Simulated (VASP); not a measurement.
Method: LDA (Ceperley-Alder, Perdew-Zunger), VASP's LDA PAW potentials (set 64) (plane waves; VASP).

A VASP calculation is set up with these files.

KPOINTS:
```
Automatic mesh
0
Gamma
7 7 7
0 0 0
```

**INCAR**
```
SYSTEM = Mn3Ge
PREC = Accurate; ENCUT = 300; LREAL = F
LASPH = T
EDIFF = 1E-6; NELM = 100; ALGO = Normal
LMAXMIX = 4
ISMEAR = -1; SIGMA = 0.1
ISPIN = 2
ISIF = 2
LWAVE = F; LCHARG = F; LORBIT = 11
```

### POSCAR
```
Mn3Ge
1
    0.0000000000     2.8824350000     2.8824350000
    2.8824350000     0.0000000000     2.8824350000
    2.8824350000     2.8824350000     0.0000000000
Mn Ge
3 1
Direct
  0.2500000000   0.2500000000   0.2500000000
  0.7500000000   0.7500000000   0.7500000000
  0.5000000000   0.5000000000   0.5000000000
  0.0000000000   0.0000000000   0.0000000000
```

POTCAR, in this order: Mn_pv Ge_d (LDA.64 set). Program: vasp_std. The INCAR's line for the spin-polarised start is left out here.

Output

**OUTCAR**
```
 ion  position               nearest neighbor table
   1  0.250  0.250  0.250-   4 2.50   4 2.50   4 2.50   3 2.50   3 2.50   3 2.50   4 2.50   3 2.50
                             2 2.88   2 2.88   2 2.88   2 2.88   2 2.88   2 2.88
   2  0.750  0.750  0.750-   3 2.50   3 2.50   3 2.50   4 2.50   4 2.50   4 2.50   4 2.50   3 2.50
                             1 2.88   1 2.88   1 2.88   1 2.88   1 2.88   1 2.88
   3  0.500  0.500  0.500-   1 2.50   1 2.50   1 2.50   2 2.50   2 2.50   2 2.50   2 2.50   1 2.50
                             4 2.88   4 2.88   4 2.88   4 2.88   4 2.88   4 2.88
   4  0.000  0.000  0.000-   2 2.50   2 2.50   2 2.50   1 2.50   1 2.50   1 2.50   2 2.50   1 2.50
                             3 2.88   3 2.88   3 2.88   3 2.88   3 2.88   3 2.88
  LATTYP: Found a face centered cubic cell.
 ALAT       =     5.7648700000
 Subroutine PRICEL returns:
 Original cell was already a primitive cell.
 Subroutine GETGRP returns: Found 48 space group operations
The static configuration has the point symmetry O_h .
The dynamic configuration has the point symmetry O_h .
The overall configuration has the point symmetry O_h .
 Subroutine INISYM returns: Found 48 space group operations
 Subroutine IBZKPT returns following result:
 Found     20 irreducible k-points:

 Following reciprocal coordinates:
            Coordinates               Weight
  0.000000  0.000000  0.000000      1.000000
  0.142857  0.000000  0.000000      8.000000
...
```

**OSZICAR**
```
       N       E                     dE             d eps       ncg     rms          rms(c)
DAV:   1     0.465456763489E+03    0.46546E+03   -0.20770E+04  3543   0.222E+03
DAV:   2     0.106249402587E+02   -0.45483E+03   -0.43363E+03  2960   0.529E+02
DAV:   3    -0.353026866965E+02   -0.45928E+02   -0.44563E+02  3193   0.150E+02
DAV:   4    -0.364766976262E+02   -0.11740E+01   -0.11717E+01  3174   0.264E+01
DAV:   5    -0.364962564881E+02   -0.19559E-01   -0.19558E-01  3199   0.362E+00    0.282E+01
DAV:   6    -0.387429554296E+02   -0.22467E+01   -0.28278E+01  3173   0.526E+01    0.326E+01
DAV:   7    -0.395028557332E+02   -0.75990E+00   -0.68209E+01  3030   0.413E+01    0.290E+01
DAV:   8    -0.355102160779E+02    0.39926E+01   -0.84994E+00  3077   0.282E+01    0.713E+00
DAV:   9    -0.355451786006E+02   -0.34963E-01   -0.64849E-01  3083   0.637E+00    0.362E+00
DAV:  10    -0.356026502011E+02   -0.57472E-01   -0.12385E-01  3260   0.315E+00    0.337E+00
DAV:  11    -0.356934774374E+02   -0.90827E-01   -0.11173E-01  3260   0.315E+00    0.212E+00
DAV:  12    -0.357383069179E+02   -0.44829E-01   -0.73630E-02  3402   0.273E+00    0.151E+00
DAV:  13    -0.357556974960E+02   -0.17391E-01   -0.33002E-02  3225   0.120E+00    0.126E+00
DAV:  14    -0.357815974789E+02   -0.25900E-01   -0.48246E-02  3326   0.164E+00    0.916E-01
DAV:  15    -0.358003690836E+02   -0.18772E-01   -0.88709E-02  3214   0.226E+00    0.561E-01
DAV:  16    -0.358033274817E+02   -0.29584E-02   -0.85994E-03  3015   0.571E-01    0.303E-01
DAV:  17    -0.358036843072E+02   -0.35683E-03   -0.49328E-04  3208   0.160E-01    0.193E-01
DAV:  18    -0.358039411579E+02   -0.25685E-03   -0.27677E-03  3345   0.448E-01    0.131E-01
DAV:  19    -0.358040793160E+02   -0.13816E-03   -0.60360E-04  3122   0.247E-01    0.407E-02
DAV:  20    -0.358040953911E+02   -0.16075E-04   -0.23704E-04  3156   0.136E-01    0.302E-02
DAV:  21    -0.358041059312E+02   -0.10540E-04   -0.19925E-05  3066   0.419E-02    0.119E-02
DAV:  22    -0.358041073861E+02   -0.14550E-05   -0.12635E-05  3018   0.291E-02    0.611E-03
DAV:  23    -0.358041077453E+02   -0.35921E-06   -0.73582E-07  1545   0.862E-03
   1 F= -.35804108E+02 E0= -.35739703E+02  d E =-.128809E+00  mag=     1.1638
```

File OUTCAR:
```
------------------------ aborting loop because EDIFF is reached ----------------------------------------
  FORCE on cell =-STRESS in cart. coord.  units (eV):
  Direction    XX          YY          ZZ          XY          YZ          ZX
  --------------------------------------------------------------------------------------
  Total       -5.7614637     -5.7614637     -5.7614637     -0.0000000      0.0000000      0.0000000
  in kB     -192.7235761   -192.7235761   -192.7235761     -0.0000000      0.0000000      0.0000000
  external PRESSURE =    -192.7235761 kB  Pullay stress =       0.0000000 kB
  volume of cell :       47.90
      direct lattice vectors                 reciprocal lattice vectors
     0.000000000  2.882435000  2.882435000    -0.173464449  0.173464449  0.173464449
     2.882435000  0.000000000  2.882435000     0.173464449 -0.173464449  0.173464449
     2.882435000  2.882435000  0.000000000     0.173464449  0.173464449 -0.173464449
 POSITION                                       TOTAL-FORCE (eV/Angst)
 -----------------------------------------------------------------------------------
      1.44122      1.44122      1.44122        -0.000000     -0.000000      0.000000
      4.32365      4.32365      4.32365         0.000000      0.000000     -0.000000
      2.88244      2.88244      2.88244         0.000000      0.000000      0.000000
      0.00000      0.00000      0.00000         0.000000      0.000000      0.000000
 -----------------------------------------------------------------------------------
    total drift:                               -0.000000      0.000000      0.000000
  FREE ENERGIE OF THE ION-ELECTRON SYSTEM (eV)
  ---------------------------------------------------
  free  energy   TOTEN  =       -35.8041077453 eV

  energy  without entropy=      -35.6752991396  energy(sigma->0) =      -35.73970344

 total charge

# of ion       s       p       d       tot
------------------------------------------
    1        0.323   6.328   5.249  11.900
    2        0.323   6.328   5.249  11.900
    3        0.371   6.333   5.103  11.807
    4        1.088   1.340  10.132  12.560
--------------------------------------------------
tot          2.105  20.329  25.734  48.167

 magnetization (x)

# of ion       s       p       d       tot
------------------------------------------
    1       -0.004  -0.009  -0.643  -0.656
    2       -0.004  -0.009  -0.643  -0.656
    3        0.020   0.022   2.353   2.395
    4        0.022   0.020  -0.009   0.033
--------------------------------------------------
tot          0.035   0.024   1.058   1.117
```
(Selected blocks of OUTCAR.)

At this cut-off the stress carries a Pulay error, which pulls relaxed volumes low. The run has a spin-polarised start. Other spin orders were not tried in this run.

The structure comes from a computed database's Mn3Ge entry (Fm-3m); how it stands against other phases isn't given here. The cell was not relaxed at this level.
